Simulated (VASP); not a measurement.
# ZrFe2 (P1) in VASP: single point with r2SCAN

Aim: the single point of ZrFe2 with r2SCAN.

All numbers are computed with VASP 6.6.1; they aren't measurements. Logs are shortened: lines on timing, memory, paths and dates and some standing lists are left out, and cuts for length are marked.

## (1) The cell of the first run

The typed cell holds 6 atoms: a = 5.038 Å, b = 5.276 Å, c = 5.036 Å, α = 59.75°, β = 60.01°, γ = 58.64°.

## (2) Single point, r2SCAN

Input file POSCAR:

```
ZrFe2
1.0
    0.0779480000      3.4814790000      3.6405730000
    3.6994860000     -0.0422520000      3.7607730000
    3.6096640000      3.5118570000      0.0475710000
Zr Fe
2 4
Direct
    0.9971010000      0.9757930000      0.9969920000
    0.2839240000      0.2261180000      0.1812630000
    0.6950710000      0.6468640000      0.5956740000
    0.0920090000      0.6143460000      0.6523670000
    0.6319630000      0.6549080000      0.0944640000
    0.6736300000      0.1297780000      0.5967390000
```

Input file INCAR.step1:

```
ALGO     = Normal         # electronic algorithm
EDIFF    = 1E-4           # SCF threshold, eV
ENCUT    = 520            # plane-wave cutoff, eV
GGA      = PE             # functional
ISMEAR   = -1             # smearing method
LASPH    = T              # aspherical terms in the spheres
LCHARG   = F              # write CHGCAR
LREAL    = F              # projectors in reciprocal space
LWAVE    = T              # write WAVECAR
NBANDS   = 37             # bands
NELM     = 100            # most SCF steps
PREC     = Accurate       # precision mode
SIGMA    = 0.0161         # smearing width, eV
```

Input file INCAR.step2:

```
ALGO     = Normal         # electronic algorithm
EDIFF    = 1E-6           # SCF threshold, eV
ENCUT    = 520            # plane-wave cutoff, eV
ISIF     = 2              # what is computed and relaxed
ISMEAR   = -1             # smearing method
ISTART   = 1            
LASPH    = T              # aspherical terms in the spheres
LCHARG   = T              # write CHGCAR
LELF     = T              # ELF
LMIXTAU  = T            
LREAL    = F              # projectors in reciprocal space
LVHAR    = T            
LWAVE    = F              # write WAVECAR
METAGGA  = R2SCAN         # meta-GGA
NBANDS   = 37             # bands
NELM     = 100            # most SCF steps
PREC     = Accurate       # precision mode
SIGMA    = 0.0161         # smearing width, eV
```

Input file KPOINTS:

```
Automatic mesh
0
Gamma
  5 4 5
  0 0 0.5
```

Potentials or basis: VASP PAW PBE potentials, release 64 (Zr_sv, Fe).

The run is started by

```sh
cat potpaw_PBE.64/Zr_sv/POTCAR potpaw_PBE.64/Fe/POTCAR > POTCAR
cp INCAR.step1 INCAR
mpirun -np 1 vasp_std > vasp.out
cp INCAR.step2 INCAR
mpirun -np 1 vasp_std > vasp.out
```

OUTCAR:

```text
EDIFF = 1E-6
   ENCUT = 520
   ISIF = 2
   ISMEAR = -1
   ISTART = 1
   LASPH = T
   LREAL = F
   METAGGA = R2SCAN
   NELM = 100
   PREC = Accurate

 ion  position               nearest neighbor table
   1  0.997  0.976  0.997-   3 2.70   6 2.76   5 2.83   5 2.90   4 2.90   2 2.91   6 2.93   4 3.01
                             3 3.03   2 3.04   3 3.09   4 3.09   2 3.21   5 3.24   6 3.27   2 3.36
   2  0.284  0.226  0.181-   4 2.69   5 2.72   6 2.73   6 2.87   1 2.91   5 2.97   1 3.04   3 3.05
                             3 3.12   3 3.16   4 3.20   1 3.21   6 3.24   5 3.28   1 3.36   4 3.36
   3  0.695  0.647  0.596-   4 2.07   5 2.39   6 2.50   5 2.67   1 2.70   6 2.78   4 2.99   1 3.03
                             2 3.05   1 3.09   2 3.12   2 3.16
   4  0.092  0.614  0.652-   3 2.07   5 2.28   6 2.40   2 2.69   6 2.70   5 2.77   1 2.90   3 2.99
                             1 3.01   1 3.09   2 3.20   2 3.36
   5  0.632  0.655  0.094-   4 2.28   3 2.39   6 2.51   6 2.64   3 2.67   2 2.72   4 2.77   1 2.83
                             1 2.90   2 2.97   1 3.24   2 3.28
   6  0.674  0.130  0.597-   4 2.40   3 2.50   5 2.51   5 2.64   4 2.70   2 2.73   1 2.76   3 2.78
                             2 2.87   1 2.93   2 3.24   1 3.27

  LATTYP: Found a triclinic cell.
 ALAT       =     5.0379106469
 B/A-ratio  =     2.4254457961
 C/A-ratio  =     1.0471696113
 COS(alpha) =     0.0043760481
 COS(beta)  =     0.5204595957
 COS(gamma) =     0.8061839688

  Lattice vectors:

 A1 = (   0.0779480000,   3.4814790000,   3.6405730000)
 A2 = (  -7.0753060000,   6.9748320000,   7.1133750000)
 A3 = (   3.6994860000,  -0.0422520000,   3.7607730000)

Analysis of symmetry for initial positions (statically):
=====================================================================
 Subroutine PRICEL returns:
 Original cell was already a primitive cell.

 Routine SETGRP: Setting up the symmetry group for a
 triclinic supercell.

 Subroutine GETGRP returns: Found  1 space group operations
 (whereof  1 operations were pure point group operations)
 out of a pool of  2 trial point group operations.

The static configuration has the point symmetry C_1 .

Analysis of symmetry for dynamics (positions and initial velocities):
=====================================================================
 Subroutine PRICEL returns:
 Original cell was already a primitive cell.

 Routine SETGRP: Setting up the symmetry group for a
 triclinic supercell.

 Subroutine GETGRP returns: Found  1 space group operations
 (whereof  1 operations were pure point group operations)
 out of a pool of  2 trial point group operations.

The dynamic configuration has the point symmetry C_1 .

 Subroutine INISYM returns: Found  1 space group operations
 (whereof  1 operations are pure point group operations),
 and found     1 'primitive' translations

----------------------------------------------------------------------------------------

                                     Primitive cell

  volume of cell :      93.4730

  direct lattice vectors                    reciprocal lattice vectors
     0.077948000  3.481479000  3.640573000    -0.141316835  0.143347708  0.140624383
     3.699486000 -0.042252000  3.760773000     0.135007498 -0.140549023  0.131516359
     3.609664000  3.511857000  0.047571000     0.141718735  0.140950924 -0.137825659

  length of vectors
     5.037910647  5.275546934  5.036375361     0.245548835  0.235111899  0.242790599

  position of ions in fractional coordinates (direct lattice)
     0.997101000  0.975793000  0.996992000
     0.283924000  0.226118000  0.181263000
     0.695071000  0.646864000  0.595674000
     0.092009000  0.614346000  0.652367000
     0.631963000  0.654908000  0.094464000
     0.673630000  0.129778000  0.596739000

  ion indices of the primitive-cell ions
   primitive index   ion index
                 1           1
                 2           2
                 3           3
                 4           4
                 5           5
                 6           6

----------------------------------------------------------------------------------------

 KPOINTS: Automatic mesh

Automatic generation of k-mesh.
 Grid dimensions read from file:
 generate k-points for:    5    4    5

 Generating k-lattice:

  Cartesian coordinates                     Fractional coordinates (reciprocal lattice)
    -0.028263367  0.028669542  0.028124877     0.200000000  0.000000000 -0.000000000
     0.033751875 -0.035137256  0.032879090     0.000000000  0.250000000  0.000000000
     0.028343747  0.028190185 -0.027565132     0.000000000  0.000000000  0.200000000

  Length of vectors
     0.049109767  0.058777975  0.048558120

  Shift w.r.t. Gamma in fractional coordinates (k-lattice)
     0.000000000  0.000000000  0.500000000

 Subroutine IBZKPT returns following result:
 ===========================================

 Found     51 irreducible k-points:

 Following reciprocal coordinates:
            Coordinates               Weight
 -0.000000 -0.000000  0.100000      2.000000
  0.200000 -0.000000  0.100000      2.000000
  0.400000 -0.000000  0.100000      2.000000
 -0.400000  0.000000  0.100000      2.000000
 -0.200000 -0.000000  0.100000      2.000000
  0.000000  0.250000  0.100000      2.000000
[... 16 lines left out ...]
  0.400000  0.000000  0.300000      2.000000
 -0.400000  0.000000  0.300000      2.000000
 [... further k-points ...]
   k-points           NKPTS =     51   k-points in BZ     NKDIM =     51   number of bands    NBANDS=     37
   number of dos      NEDOS =    301   number of ions     NIONS =      6
   total plane-waves  NPLWV =  64000
   dimension x,y,z NGX =    40 NGY =   40 NGZ =   40
   dimension x,y,z NGXF=    80 NGYF=   80 NGZF=   80
   ions per type =               2   4
   NGX,Y,Z   is equivalent  to a cutoff of  13.20, 12.61, 13.20 a.u.
   NGXF,Y,Z  is equivalent  to a cutoff of  26.40, 25.21, 26.41 a.u.
 SYSTEM =  unknown system
   PREC   = accura    normal or accurate (medium, high low for compatibility)
   ISTART =      1    job   : 0-new  1-cont  2-samecut
   ICHARG =      0    charge: 1-file 2-atom 10-const
   ISPIN  =      1    spin polarized calculation?
   LNONCOLLINEAR =      F non collinear calculations
   LSORBIT =      F    spin-orbit coupling
   LASPH  =      T    aspherical Exc in radial PAW
   ENCUT  =  520.0 eV  38.22 Ry    6.18 a.u.   9.37  9.81  9.36*2*pi/ulx,y,z
   NELM   =    100;   NELMIN=  2; NELMDL=  0     # of ELM steps
   EDIFF  = 0.1E-05   stopping-criterion for ELM
   LREAL  =      F    real-space projection
   EDIFFG = 0.1E-04   stopping-criterion for IOM
   NSW    =      0    number of steps for IOM
   IBRION =     -1    ionic relax: 0-MD 1-quasi-New 2-CG
   NFREE  =      0    steps in history (QN), initial steepest desc. (CG)
   ISIF   =      2    stress and relaxation
   ISYM   =      2    0-nonsym 1-usesym 2-fastsym
   POTIM  = 0.5000    time-step for ionic-motion
   TEBEG  =    0.0;   TEEND  =   0.0 temperature during run
   PSTRESS=    0.0 pullay stress
   NELECT =      56.0000    total number of electrons
   NUPDOWN=      -1.0000    fix difference up-down
   EMIN   =  10.00;   EMAX   =-10.00  energy-range for DOS
   EFERMI =   0.00;   METHOD = LEGACY
   ISMEAR =    -1;   SIGMA  =   0.02  broadening in eV -4-tet -1-fermi 0-gaus
   EFERMI_NEDOS =   21; number of points for ismear=-14 and -15
   IALGO  =     38    algorithm
   IMIX   =      4    mixing-type and parameters
     AMIX     =   0.40;   BMIX     =  1.00
     AMIX_MAG =   1.60;   BMIX_MAG =  1.00
  volume/ion in A,a.u.               =      15.58       105.13
  Fermi-wavevector in a.u.,A,eV,Ry     =   1.380094  2.608000 25.914480  1.904661
  Thomas-Fermi vector in A             =   2.505003
   LORBIT       =      0    0 simple, 1 ext, 2 COOP (PROOUT), +10 PAW based schemes
   METAGGA = R2SCAN    functional components
   LHFCALC =     F    Hartree Fock is set to
   AEXX    =    0.0000 exact exchange contribution
   IVDW    =     0    specifies the selected vdW correction
   LEPSILON=     F    determine dielectric tensor
   LRPA    =     F    only Hartree local field effects (RPA)
 non-spin polarized calculation
  energy-cutoff  :      520.00
  volume of cell :       93.47
 maximum number of plane-waves:      2534
 NGX is ok and might be reduce to    40
   NGX = 19   NGY = 19   NGZ = 19

 number of electron      56.0000005 magnetization

 Free energy of the ion-electron system (eV)
  ---------------------------------------------------
  ext. energy  EPLUGINS =         0.00000000
  ---------------------------------------------------
  free energy    TOTEN  =       -99.94438256 eV

  energy without entropy =      -99.93785551  energy(sigma->0) =      -99.94111903

 E-fermi :   6.9855     XC(G=0): -13.0091

 val. band max:        6.9824700427   @ k =   0.0000   0.0000   0.3000
 cond. band min:       6.9894404186   @ k =   0.4000   0.2500   0.3000
 fundamental gap:      0.0069703760
 Fermi energy:         6.9855050624

 k-point     1 :      -0.0000   -0.0000    0.1000
  band No.  band energies     occupation
      1     -43.4719      2.00000
      2     -43.3072      2.00000
      3     -21.1237      2.00000
      4     -20.9310      2.00000
      5     -20.7830      2.00000
      6     -20.6560      2.00000
[... 29 lines left out ...]
     36       8.5349      0.00000
     37       8.7498      0.00000

 k-point     2 :       0.2000   -0.0000    0.1000
  band No.  band energies     occupation
      1     -43.4606      2.00000
      2     -43.3186      2.00000
      3     -21.1073      2.00000
      4     -20.9623      2.00000
      5     -20.7887      2.00000
      6     -20.6514      2.00000
[... 29 lines left out ...]
     36       8.6325      0.00000
     37       8.7449      0.00000

 k-point     3 :       0.4000   -0.0000    0.1000
  band No.  band energies     occupation
      1     -43.4308      2.00000
      2     -43.3487      2.00000
      3     -21.0799      2.00000
      4     -21.0124      2.00000
      5     -20.8281      2.00000
      6     -20.6136      2.00000
[... 29 lines left out ...]
     36       8.7064      0.00000
     37       8.8393      0.00000

 k-point     4 :      -0.4000    0.0000    0.1000
  band No.  band energies     occupation
      1     -43.4264      2.00000
      2     -43.3530      2.00000
      3     -21.0875      2.00000
      4     -21.0076      2.00000
      5     -20.8384      2.00000
      6     -20.6069      2.00000
[... 29 lines left out ...]
     36       8.7893      0.00000
     37       9.0836      0.00000
[... 683 lines left out ...]
      1     -43.4567      2.00000
      2     -43.3224      2.00000
      3     -21.1139      2.00000
      4     -20.9715      2.00000
      5     -20.7836      2.00000
      6     -20.6702      2.00000
[... 29 lines left out ...]
     36       8.7552      0.00000
     37       9.0582      0.00000

 k-point    23 :       0.4000    0.0000    0.3000
  band No.  band energies     occupation
      1     -43.4310      2.00000
      2     -43.3483      2.00000
      3     -21.0814      2.00000
      4     -21.0232      2.00000
      5     -20.7882      2.00000
      6     -20.6703      2.00000
[... 29 lines left out ...]
     36       8.9126      0.00000
     37       9.0885      0.00000

 k-point    24 :      -0.4000    0.0000    0.3000
  band No.  band energies     occupation
      1     -43.4238      2.00000
      2     -43.3555      2.00000
      3     -21.0955      2.00000
      4     -21.0159      2.00000
      5     -20.8102      2.00000
      6     -20.6519      2.00000
[... 29 lines left out ...]
     36       8.9243      0.00000
     37       9.2008      0.00000

 [... further k-points ...]

------------------------ aborting loop because EDIFF is reached ----------------------------------------

  FORCE on cell =-STRESS in cart. coord.  units (eV):
  Direction    XX          YY          ZZ          XY          YZ          ZX
  --------------------------------------------------------------------------------------
  -------------------------------------------------------------------------------------
  Total       -8.8432217     -7.7646134     -9.5806731     -0.2002068      2.5857416     -1.1881821
  in kB     -151.5775792   -133.0896515   -164.2178921     -3.4316518     44.3210029    -20.3660810
  external PRESSURE =    -149.6283743 kB  Pullay stress =       0.0000000 kB

 VOLUME and BASIS-vectors are now :
 -----------------------------------------------------------------------------
  energy-cutoff  :      520.00
  volume of cell :       93.47
      direct lattice vectors                 reciprocal lattice vectors
     0.077948000  3.481479000  3.640573000    -0.141316835  0.143347708  0.140624383
     3.699486000 -0.042252000  3.760773000     0.135007498 -0.140549023  0.131516359
     3.609664000  3.511857000  0.047571000     0.141718735  0.140950924 -0.137825659

 POSITION                                       TOTAL-FORCE (eV/Angst)
 -----------------------------------------------------------------------------------
      7.28646      6.93145      7.34718        -0.721274      0.451173      1.122682
      1.51295      1.61549      1.89265         1.443997      0.519662     -0.285164
      4.59743      4.48447      4.99150         0.010232     -0.831008     -1.509592
      4.63476      2.58539      2.67642        -1.153545      0.380495      1.512642
      2.81307      2.50424      4.76816        -0.122322      0.712510     -1.051405
      2.68665      4.43541      2.96885         0.542913     -1.232832      0.210836
 -----------------------------------------------------------------------------------
    total drift:                               -0.000082      0.000229      0.000031

  FREE ENERGIE OF THE ION-ELECTRON SYSTEM (eV)
  ---------------------------------------------------
  free  energy   TOTEN  =       -99.9443825619 eV

  energy  without entropy=      -99.9378555076  energy(sigma->0) =      -99.94111903
```

Wall time 7.2 min (1 thread of Intel Xeon Platinum 8481C at 2.70GHz (Sapphire Rapids), shared host); peak memory 0.35 GiB.

What came out:

```
Free energy            : -99.9444 eV
Pressure               : -15.0 GPa
Largest force          : 1.940 eV/Å
Band gap on the k mesh : zero (bands 28 and 29 overlap by 0.08 eV)
```

Forces in eV/Å, atoms in the order of the input:
```
Zr  -0.721  0.451  1.123
Zr   1.444  0.520 -0.285
Fe   0.010 -0.831 -1.510
Fe  -1.154  0.380  1.513
Fe  -0.122  0.713 -1.051
Fe   0.543 -1.233  0.211
```

Stress tensor (GPa, compression positive):
```
-15.16  -0.34  -2.04
 -0.34 -13.31   4.43
 -2.04   4.43 -16.42
```

Caveat: the k points lie up to 0.37 Å⁻¹ apart; the PAW data sets were made with another functional, which shifts forces and pressure a little; the run has no spin polarisation.
